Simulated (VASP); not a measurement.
Calculation: LDA (Ceperley-Alder, Perdew-Zunger), VASP's LDA PAW potentials (set 64) (plane waves; VASP).

Input for VASP

### INCAR
```
# general
SYSTEM               =  ZnS
PREC                 =  Accurate
ENCUT                =  500
LREAL                =  .FALSE.
LASPH                =  .TRUE.

# electronic loop
EDIFF                =  1E-6
NELM                 =  100
ALGO                 =  Normal
LMAXMIX              =  4

# smearing
ISMEAR               =  0
SIGMA                =  0.05

# ions
IBRION               =  2
NSW                  =  30
ISIF                 =  3
EDIFFG               =  -0.01

# output
LWAVE                =  .FALSE.
LCHARG               =  .FALSE.

# other
LATTICE_CONSTRAINTS  =  .FALSE. .FALSE. .TRUE.
```

KPOINTS:
```
Automatic
0
G
6 6 4
0 0 0
```

**POSCAR**
```
ZnS
1.0
  3.6362068240   0.0000000000   0.0000000000
  0.0000000000   3.6362068240   0.0000000000
  0.0000000000   0.0000000000   5.4209457942
Zn S
2 2
Cartesian
  0.0000000000   0.0000000000   0.0000000000
  1.8181034120   1.8181034120   2.7104728971
  1.8181034120   0.0000000000   1.3552364485
  0.0000000000   1.8181034120   4.0657093456
```

POTCAR, in this order: Zn S (LDA.64 set). Program: vasp_std.

The resulting files:

### OSZICAR
```
       N       E                     dE             d eps       ncg     rms          rms(c)
DAV:   1     0.233256448019E+03    0.23326E+03   -0.17525E+04  1320   0.199E+03
DAV:   2     0.369878215391E+01   -0.22956E+03   -0.22312E+03  1398   0.382E+02
DAV:   3    -0.168017291290E+02   -0.20501E+02   -0.20428E+02  1548   0.119E+02
DAV:   4    -0.172546697470E+02   -0.45294E+00   -0.45241E+00  1578   0.180E+01
DAV:   5    -0.172635066175E+02   -0.88369E-02   -0.88361E-02  1558   0.248E+00    0.121E+01
DAV:   6    -0.163797187090E+02    0.88379E+00   -0.21543E+00  1882   0.471E+01    0.891E+00
DAV:   7    -0.163933886537E+02   -0.13670E-01   -0.21383E+00  1362   0.896E+00    0.356E+00
DAV:   8    -0.163628351641E+02    0.30553E-01   -0.98065E-02  1788   0.342E+00    0.121E+00
DAV:   9    -0.163606944269E+02    0.21407E-02   -0.29085E-02  1812   0.223E+00    0.312E-01
DAV:  10    -0.163607341555E+02   -0.39729E-04   -0.78562E-04  1560   0.401E-01    0.205E-01
DAV:  11    -0.163607530486E+02   -0.18893E-04   -0.10118E-04  1558   0.112E-01    0.731E-02
DAV:  12    -0.163607484674E+02    0.45812E-05   -0.15726E-05  1506   0.238E-02    0.190E-02
DAV:  13    -0.163607486612E+02   -0.19381E-06   -0.60775E-07   786   0.668E-03
   1 F= -.16360749E+02 E0= -.16360749E+02  d E =-.163607E+02
       N       E                     dE             d eps       ncg     rms          rms(c)
DAV:   1    -0.164074885341E+02   -0.46740E-01   -0.79105E-01  1552   0.150E+01    0.160E+00
DAV:   2    -0.163735727297E+02    0.33916E-01   -0.17290E-01  1512   0.942E+00    0.705E-01
DAV:   3    -0.163677910451E+02    0.57817E-02   -0.85433E-03  1480   0.949E-01    0.346E-01
DAV:   4    -0.163657942843E+02    0.19968E-02   -0.12818E-03  1674   0.470E-01    0.117E-01
DAV:   5    -0.163657188940E+02    0.75390E-04   -0.49662E-04  1856   0.367E-01    0.190E-02
DAV:   6    -0.163657328138E+02   -0.13920E-04   -0.21078E-04  1538   0.206E-01    0.175E-02
DAV:   7    -0.163657321400E+02    0.67376E-06   -0.27619E-05  1748   0.768E-02    0.121E-02
DAV:   8    -0.163657315680E+02    0.57206E-06   -0.34083E-06  1190   0.339E-02
   2 F= -.16365732E+02 E0= -.16365732E+02  d E =-.498291E-02
       N       E                     dE             d eps       ncg     rms          rms(c)
DAV:   1    -0.163692617299E+02   -0.35296E-02   -0.60279E-02  1552   0.408E+00    0.442E-01
DAV:   2    -0.163666688616E+02    0.25929E-02   -0.13345E-02  1512   0.268E+00    0.194E-01
DAV:   3    -0.163662275416E+02    0.44132E-03   -0.64407E-04  1492   0.274E-01    0.951E-02
DAV:   4    -0.163660765103E+02    0.15103E-03   -0.10510E-04  1696   0.128E-01    0.340E-02
DAV:   5    -0.163660699515E+02    0.65587E-05   -0.37959E-05  1802   0.113E-01    0.575E-03
DAV:   6    -0.163660710636E+02   -0.11120E-05   -0.17978E-05  1386   0.601E-02    0.473E-03
DAV:   7    -0.163660709990E+02    0.64523E-07   -0.23297E-06   746   0.212E-02
   3 F= -.16366071E+02 E0= -.16366071E+02  d E =-.532234E-02
```

File OUTCAR:
```
------------------------ aborting loop because EDIFF is reached ----------------------------------------
  FORCE on cell =-STRESS in cart. coord.  units (eV):
  Direction    XX          YY          ZZ          XY          YZ          ZX
  --------------------------------------------------------------------------------------
  Total        1.5069262      1.5069262      0.0049681      0.0000000      0.0000000      0.0000000
  in kB       33.2726523     33.2726523      0.1096942      0.0000000      0.0000000      0.0000000
  external PRESSURE =      22.2183330 kB  Pullay stress =       0.0000000 kB
  volume of cell :       72.56
      direct lattice vectors                 reciprocal lattice vectors
     3.636206824  0.000000000  0.000000000     0.275011859  0.000000000  0.000000000
     0.000000000  3.636206824  0.000000000     0.000000000  0.275011859  0.000000000
     0.000000000  0.000000000  5.488048966     0.000000000  0.000000000  0.182214118
  FREE ENERGIE OF THE ION-ELECTRON SYSTEM (eV)
  ---------------------------------------------------
  free  energy   TOTEN  =       -16.3660709990 eV

  energy  without entropy=      -16.3660709990  energy(sigma->0) =      -16.36607100

 reached required accuracy - stopping structural energy minimisation
```
(Selected blocks of OUTCAR.)

**CONTCAR**
```
ZnS
   1.00000000000000
     3.6362068239999998    0.0000000000000000    0.0000000000000000
     0.0000000000000000    3.6362068239999998    0.0000000000000000
     0.0000000000000000    0.0000000000000000    5.4880489661711733
  Zn              S
     2     2
Direct
     0.0000000000000000    0.0000000000000000    0.0000000000000000
     0.5000000000000000    0.5000000000000000    0.5000000000000000
     0.5000000000000000    0.0000000000000000    0.2500000000000000
     0.0000000000000000    0.5000000000000000    0.7500000000000000
```

File OUTCAR:
```
 val. band max:        2.8451920549   @ k =   0.0000   0.0000   0.0000

 cond. band min:       5.0086464456   @ k =   0.0000   0.0000   0.0000


 Fermi energy:         3.1043672712

 k-point     1 :       0.0000    0.0000    0.0000
  band No.  band energies     occupation
      1     -10.9647      2.00000
      2      -9.5595      2.00000
      3      -4.2307      2.00000
      4      -4.1362      2.00000
      5      -4.0909      2.00000
      6      -4.0909      2.00000
      7      -3.6969      2.00000
      8      -3.6969      2.00000
      9      -3.5476      2.00000
     10      -3.5153      2.00000
     11      -3.4423      2.00000
     12      -3.3605      2.00000
     13      -2.5111      2.00000
     14       0.4554      2.00000
     15       0.4554      2.00000
     16       2.5618      2.00000
     17       2.8452      2.00000
     18       2.8452      2.00000
     19       5.0086      0.00000
     20       6.0362      0.00000
     21       7.0688      0.00000
     22       8.9614      0.00000

 k-point     2 :       0.1667    0.0000    0.0000
  band No.  band energies     occupation
      1     -10.7958      2.00000
      2      -9.5439      2.00000
      3      -4.1355      2.00000
      4      -4.1232      2.00000
      5      -4.0859      2.00000
      6      -4.0639      2.00000
      7      -3.7270      2.00000
      8      -3.6838      2.00000
      9      -3.5359      2.00000
     10      -3.5292      2.00000
     11      -3.4691      2.00000
     12      -3.2325      2.00000
     13      -2.5217      2.00000
     14      -0.3602      2.00000
     15       0.6749      2.00000
     16       1.5085      2.00000
     17       2.1318      2.00000
     18       2.7709      2.00000
     19       6.0318      0.00000
     20       6.6138      0.00000
     21       8.1248      0.00000
     22       8.5589      0.00000

 k-point     3 :       0.3333    0.0000    0.0000
  band No.  band energies     occupation
      1     -10.3591      2.00000
...
```

The compound is ZnS in the zinc blende structure. This cell is a film held at an in-plane strain of -3 % and -3 %. Symmetry was kept, so distortions that lower it aren't found.
